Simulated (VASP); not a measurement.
Computed with PBEsol GGA, VASP's PBE PAW potentials (set 64) (plane waves; VASP). For the alloy's cell: Settings: 400 eV cut-off, 5×5×10 Γ-centred mesh, tetrahedra with Blöchl corrections, potentials Hg Se Cd.

```csv
end member,E (eV/atom),V (Å³/atom),gap (eV)
CdSe (zinc blende),-3.0875,28.09,0.48
HgSe (zinc blende),-2.4052,28.98,0.00
```

An ordered cell with a fraction 0.75 of the second end member relaxes to

```
CELL_PARAMETERS angstrom
      0.00133     6.12954     6.12208
      6.12954     0.00133     6.12208
      3.06543     3.06543     0.00000
ATOMIC_POSITIONS crystal
  Hg 0.99986 0.99986 0.00027
  Hg 0.99976 0.50024 0.00000
  Hg 0.50024 0.99976 0.00000
  Se 0.12493 0.12493 0.25015
  Se 0.12680 0.62449 0.24871
  Se 0.62449 0.12680 0.24871
  Se 0.62362 0.62362 0.25276
  Cd 0.50030 0.50030 0.99940
```

Unless said otherwise, spin-orbit coupling is left out, though it shifts the bands of the heavy elements here.

Question: Estimate the mixing energy, the deviation from a linear volume and the gap.

Answer: Its energy is -2.5731 eV/atom, so the mixing energy is 3 meV/atom. The volume of 28.75 Å³/atom lies -0.0 % from the linear mean. The cell is without a gap at this level.
